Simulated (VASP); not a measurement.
Output of a VASP run:

OUTCAR:
```
 ion  position               nearest neighbor table
   1  0.000  0.000  0.000-   2 2.45   2 2.45   2 2.45   2 2.45   2 2.45   2 2.45
   2  0.500  0.500  0.500-   1 2.45   1 2.45   1 2.45   1 2.45   1 2.45   1 2.45
  LATTYP: Found a face centered cubic cell.
 ALAT       =     4.8956096682
 Subroutine PRICEL returns:
 Original cell was already a primitive cell.
 Subroutine GETGRP returns: Found 48 space group operations
The static configuration has the point symmetry O_h .
The dynamic configuration has the point symmetry O_h .
 Subroutine INISYM returns: Found 48 space group operations
 Subroutine IBZKPT returns following result:
 Found     35 irreducible k-points:

 Following reciprocal coordinates:
            Coordinates               Weight
  0.000000  0.000000  0.000000      1.000000
  0.111111  0.000000  0.000000      8.000000
  0.222222  0.000000  0.000000      8.000000
  0.333333  0.000000  0.000000      8.000000
  0.444444  0.000000  0.000000      8.000000
  0.111111  0.111111  0.000000      6.000000
  0.222222  0.111111  0.000000     24.000000
  0.333333  0.111111  0.000000     24.000000
  0.444444  0.111111  0.000000     24.000000
 -0.444444  0.111111  0.000000     24.000000
 -0.333333  0.111111  0.000000     24.000000
 -0.222222  0.111111  0.000000     24.000000
 -0.111111  0.111111  0.000000     12.000000
  0.222222  0.222222  0.000000      6.000000
  0.333333  0.222222  0.000000     24.000000
  0.444444  0.222222  0.000000     24.000000
 -0.444444  0.222222  0.000000     24.000000
 -0.333333  0.222222  0.000000     24.000000
 -0.222222  0.222222  0.000000     12.000000
  0.333333  0.333333  0.000000      6.000000
  0.444444  0.333333  0.000000     24.000000
 -0.444444  0.333333  0.000000     24.000000
 -0.333333  0.333333  0.000000     12.000000
  0.444444  0.444444  0.000000      6.000000
 -0.444444  0.444444  0.000000     12.000000
  0.333333  0.222222  0.111111     24.000000
  0.444444  0.222222  0.111111     48.000000
 -0.444444  0.222222  0.111111     48.000000
  0.444444  0.333333  0.111111     24.000000
 -0.444444  0.333333  0.111111     48.000000
 -0.333333  0.333333  0.111111     48.000000
 -0.222222  0.333333  0.111111     24.000000
 -0.444444  0.444444  0.111111     24.000000
 -0.333333  0.444444  0.111111     24.000000
 -0.333333  0.444444  0.222222     24.000000
   k-points           NKPTS =     35   k-points in BZ     NKDIM =     35   number of bands    NBANDS=     12
   number of dos      NEDOS =    301   number of ions     NIONS =      2
   total plane-waves  NPLWV =  21952
   dimension x,y,z NGX =    28 NGY =   28 NGZ =   28
   dimension x,y,z NGXF=    56 NGYF=   56 NGZF=   56
   ions per type =               1   1
   PREC   = accura    normal or accurate (medium, high low for compatibility)
   ISTART =      0    job   : 0-new  1-cont  2-samecut
   ICHARG =      2    charge: 1-file 2-atom 10-const
   ISPIN  =      1    spin polarized calculation?
   LNONCOLLINEAR =      F non collinear calculations
   LSORBIT =      F    spin-orbit coupling
   INIWAV =      1    electr: 0-lowe 1-rand  2-diag
   ENCUT  =  520.0 eV  38.22 Ry    6.18 a.u.   6.44  6.44  6.44*2*pi/ulx,y,z
   NELM   =    100;   NELMIN=  2; NELMDL= -5     # of ELM steps
   EDIFF  = 0.1E-06   stopping-criterion for ELM
   LREAL  =      F    real-space projection
   NLSPLINE    = F    spline interpolate recip. space projectors
   LMAXMIX     =    4 max onsite mixed and CHGCAR
   VOSKOWN=      0    Vosko Wilk Nusair interpolation
   EDIFFG = 0.1E-05   stopping-criterion for IOM
   NSW    =      0    number of steps for IOM
   NBLOCK =      1;   KBLOCK =      1    inner block; outer block
   IBRION =     -1    ionic relax: 0-MD 1-quasi-New 2-CG
   NFREE  =      0    steps in history (QN), initial steepest desc. (CG)
   ISIF   =      2    stress and relaxation
   ISYM   =      2    0-nonsym 1-usesym 2-fastsym
   TEIN   =    0.0    initial temperature
   TEBEG  =    0.0;   TEEND  =   0.0 temperature during run
...
```

OSZICAR:
```
       N       E                     dE             d eps       ncg     rms          rms(c)
DAV:   1     0.109697464708E+03    0.10970E+03   -0.12761E+04  1252   0.441E+03
DAV:   2     0.134998140993E+02   -0.96198E+02   -0.87977E+02  1144   0.352E+02
DAV:   3     0.284023159218E+01   -0.10660E+02   -0.96934E+01  1536   0.117E+02
DAV:   4     0.243399108868E+01   -0.40624E+00   -0.40277E+00  1088   0.188E+01
DAV:   5     0.240335346320E+01   -0.30638E-01   -0.30479E-01  1568   0.685E+00    0.760E+01
DAV:   6    -0.898000459505E+01   -0.11383E+02   -0.10905E+02   864   0.119E+02    0.212E+01
DAV:   7    -0.885514699760E+01    0.12486E+00   -0.34178E+00  1084   0.229E+01    0.937E+00
DAV:   8    -0.906466588520E+01   -0.20952E+00   -0.17849E+00  1548   0.138E+01    0.283E+00
DAV:   9    -0.956127733317E+01   -0.49661E+00   -0.12793E+00  1224   0.810E+00    0.344E+00
DAV:  10    -0.949219292557E+01    0.69084E-01   -0.33918E-01  1220   0.565E+00    0.144E+00
DAV:  11    -0.948930795728E+01    0.28850E-02   -0.46374E-01  1460   0.622E+00    0.136E+00
DAV:  12    -0.960628407313E+01   -0.11698E+00   -0.77916E-02  1096   0.295E+00    0.520E-01
DAV:  13    -0.963127705551E+01   -0.24993E-01   -0.41902E-02  1368   0.155E+00    0.145E-01
DAV:  14    -0.963130598692E+01   -0.28931E-04   -0.12441E-03   936   0.394E-01    0.729E-02
DAV:  15    -0.963142936621E+01   -0.12338E-03   -0.80941E-05  1080   0.988E-02    0.574E-02
DAV:  16    -0.963164947949E+01   -0.22011E-03   -0.11986E-04  1092   0.986E-02    0.139E-02
DAV:  17    -0.963166779471E+01   -0.18315E-04   -0.21506E-05  1120   0.527E-02    0.418E-03
DAV:  18    -0.963166803747E+01   -0.24276E-06   -0.81619E-07   944   0.103E-02    0.309E-03
DAV:  19    -0.963166803311E+01    0.43578E-08   -0.37137E-07   932   0.551E-03
   1 F= -.96316680E+01 E0= -.96316652E+01  d E =-.566718E-05
```

OUTCAR:
```
------------------------ aborting loop because EDIFF is reached ----------------------------------------
  FORCE on cell =-STRESS in cart. coord.  units (eV):
  Direction    XX          YY          ZZ          XY          YZ          ZX
  --------------------------------------------------------------------------------------
  Total       -0.0057393     -0.0057393     -0.0057393     -0.0000000     -0.0000000      0.0000000
  in kB       -0.3134800     -0.3134800     -0.3134800     -0.0000000     -0.0000000      0.0000000
  external PRESSURE =      -0.3134800 kB  Pullay stress =       0.0000000 kB
  volume of cell :       29.33
      direct lattice vectors                 reciprocal lattice vectors
     0.000000000  2.447804834  2.447804834    -0.204264651  0.204264651  0.204264651
     2.447804834  0.000000000  2.447804834     0.204264651 -0.204264651  0.204264651
     2.447804834  2.447804834  0.000000000     0.204264651  0.204264651 -0.204264651
 POSITION                                       TOTAL-FORCE (eV/Angst)
 -----------------------------------------------------------------------------------
      0.00000      0.00000      0.00000         0.000000     -0.000000      0.000000
      2.44780      2.44780      2.44780        -0.000000      0.000000     -0.000000
 -----------------------------------------------------------------------------------
    total drift:                                0.000000      0.000000      0.000000
  FREE ENERGIE OF THE ION-ELECTRON SYSTEM (eV)
  ---------------------------------------------------
  free  energy   TOTEN  =        -9.6316680331 eV

  energy  without entropy=       -9.6316623659  energy(sigma->0) =       -9.63166520
```
(Selected blocks of OUTCAR.)

POSCAR:
```
YN
1
    0.0000000000     2.4478048341     2.4478048341
    2.4478048341     0.0000000000     2.4478048341
    2.4478048341     2.4478048341     0.0000000000
Y N
1 1
Direct
  0.0000000000   0.0000000000   0.0000000000
  0.5000000000   0.5000000000   0.5000000000
```

Question: Reconstruct the remaining input files.

Answer: This is not unique; one that fits is the input of the run itself, revTPSS meta-GGA, plane waves, VASP's PBE PAW potentials (set 64).

### INCAR
```
ISMEAR = 0   # Gaussian
ENCUT = 520
NELM = 100   # most electronic steps
ISIF = 2   # forces and stress, cell fixed
LWAVE = .False.
LMAXMIX = 4
SIGMA = 0.05   # width (eV)
LREAL = .False.
LMIXTAU = .True.
ALGO = Normal
LASPH = .True.   # aspherical one-centre terms
LCHARG = .False.
PREC = Accurate
METAGGA = RTPSS
EDIFF = 1E-7   # SCF stop (eV)
SYSTEM = YN
```

**KPOINTS**
```
Automatic mesh
0
Gamma
9 9 9
0 0 0
```

POTCAR, in this order: Y_sv N (PBE.64 set). Program: vasp_std.

The compound is YN in the rock salt structure. It was relaxed first.
